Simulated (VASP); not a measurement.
Input:

```yaml
crystal:
  lattice:
    - [1.59383, -2.75446, 0.00000]
    - [1.59383, 2.75446, 0.00000]
    - [0.00000, 0.00000, 5.05210]
  atoms:
    - { symbol: Hf, position: [0.33333, 0.66667, 0.25000] }
    - { symbol: Hf, position: [0.68008, 0.34675, 0.75000] }
```

These are PBE GGA, VASP's PBE PAW potentials (set 64) (plane waves; VASP) values and carry that method's errors. Run with 400 eV cut-off, 12×12×7 Γ-centred mesh, first-order Methfessel-Paxton smearing of 0.10 eV, potentials Hf_pv.

Task: Give the force on each atom (eV/Å).

Result: 
```csv
atom,Fx,Fy,Fz
Hf1,0.083,0.005,0.000
Hf2,-0.083,-0.005,0.000
```

Task: Give the stress tensor in GPa (positive for a compressed cell).

Result: 
```
 1.32  -0.46   0.00
-0.46   1.60   0.00
 0.00   0.00   0.95
```
The pressure is its mean diagonal, 1.29 GPa.

The compound is Hf in the hcp structure. The cell was not relaxed at this level, atoms are displaced from their ideal sites.
